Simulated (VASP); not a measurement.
All values below come from revPBE GGA, VASP's PBE PAW potentials (set 64) (plane waves; VASP).

VASP input:

File KPOINTS:
```
Automatic mesh
0
Gamma
13 13 13
0 0 0
```

### INCAR
```
# general
SYSTEM =TiN
PREC   =Accurate
ENCUT  =520   # plane-wave cut-off (eV)
LREAL  =.FALSE.   # projection in real space or not
LASPH  =.TRUE.   # aspherical one-centre terms

# electronic loop
EDIFF  =1E-6
NELM   =100
ALGO   =Normal   # blocked Davidson
LMAXMIX=4

# smearing
ISMEAR =1   # Methfessel-Paxton
SIGMA  =0.1   # width (eV)

# functional
GGA    =RE   # revPBE

# ions
IBRION =2   # conjugate gradients
NSW    =60   # most ionic steps
ISIF   =3
EDIFFG =-0.01

# output
LWAVE  =.FALSE.
LCHARG =.FALSE.
```

**POSCAR**
```
TiN
1.0
  0.0000000000   2.1341552619   2.1341552619
  2.1341552619   0.0000000000   2.1341552619
  2.1341552619   2.1341552619   0.0000000000
Ti N
1 1
Cartesian
  0.0000000000   0.0000000000   0.0000000000
  2.1341552619   2.1341552619   2.1341552619
```

POTCAR, in this order: Ti_sv N (PBE.64 set). Program: vasp_std.

Output of the run:

File OSZICAR:
```
       N       E                     dE             d eps       ncg     rms          rms(c)
DAV:   1     0.143406819232E+03    0.14341E+03   -0.89539E+03  2016   0.168E+03
DAV:   2    -0.106256328619E+02   -0.15403E+03   -0.14836E+03  2116   0.417E+02
DAV:   3    -0.233360401408E+02   -0.12710E+02   -0.12384E+02  2456   0.118E+02
DAV:   4    -0.239783076412E+02   -0.64227E+00   -0.62436E+00  2820   0.252E+01
DAV:   5    -0.239952500681E+02   -0.16942E-01   -0.16941E-01  2596   0.360E+00    0.179E+01
DAV:   6    -0.191666865654E+02    0.48286E+01   -0.31848E+01  2476   0.704E+01    0.660E+00
DAV:   7    -0.188781275232E+02    0.28856E+00   -0.34399E+00  2424   0.235E+01    0.463E+00
DAV:   8    -0.189382409678E+02   -0.60113E-01   -0.10381E+00  2240   0.148E+01    0.326E+00
DAV:   9    -0.188540152218E+02    0.84226E-01   -0.22396E-01  2204   0.717E+00    0.111E+00
DAV:  10    -0.188492052018E+02    0.48100E-02   -0.67189E-02  2232   0.380E+00    0.448E-01
DAV:  11    -0.188481577607E+02    0.10474E-02   -0.59466E-03  2360   0.989E-01    0.141E-01
DAV:  12    -0.188480683797E+02    0.89381E-04   -0.11721E-03  2660   0.540E-01    0.468E-02
DAV:  13    -0.188480505553E+02    0.17824E-04   -0.22325E-04  2548   0.214E-01    0.167E-02
DAV:  14    -0.188480490511E+02    0.15041E-05   -0.10161E-05  2360   0.437E-02    0.425E-03
DAV:  15    -0.188480488029E+02    0.24819E-06   -0.16881E-06  1920   0.168E-02
   1 F= -.18848049E+02 E0= -.18847826E+02  d E =-.188480E+02
```

### OUTCAR
```
------------------------ aborting loop because EDIFF is reached ----------------------------------------
  FORCE on cell =-STRESS in cart. coord.  units (eV):
  Direction    XX          YY          ZZ          XY          YZ          ZX
  --------------------------------------------------------------------------------------
  Total        0.0112450      0.0112450      0.0112450      0.0000000     -0.0000000      0.0000000
  in kB        0.9267495      0.9267495      0.9267495      0.0000000     -0.0000000      0.0000000
  external PRESSURE =       0.9267495 kB  Pullay stress =       0.0000000 kB
  volume of cell :       19.44
      direct lattice vectors                 reciprocal lattice vectors
     0.000000000  2.134155262  2.134155262    -0.234284735  0.234284735  0.234284735
     2.134155262  0.000000000  2.134155262     0.234284735 -0.234284735  0.234284735
     2.134155262  2.134155262  0.000000000     0.234284735  0.234284735 -0.234284735
 POSITION                                       TOTAL-FORCE (eV/Angst)
 -----------------------------------------------------------------------------------
      0.00000      0.00000      0.00000         0.000000      0.000000     -0.000000
      2.13416      2.13416      2.13416         0.000000      0.000000      0.000000
 -----------------------------------------------------------------------------------
    total drift:                                0.000000     -0.000000     -0.000000
  FREE ENERGIE OF THE ION-ELECTRON SYSTEM (eV)
  ---------------------------------------------------
  free  energy   TOTEN  =       -18.8480488029 eV

  energy  without entropy=      -18.8473804566  energy(sigma->0) =      -18.84782602

 reached required accuracy - stopping structural energy minimisation
```
(Selected blocks of OUTCAR.)

The compound is TiN in the rock salt structure. It was relaxed first. The start is the result of an earlier pass. The electron count is odd and the run is not spin-polarised, which forces a metal.
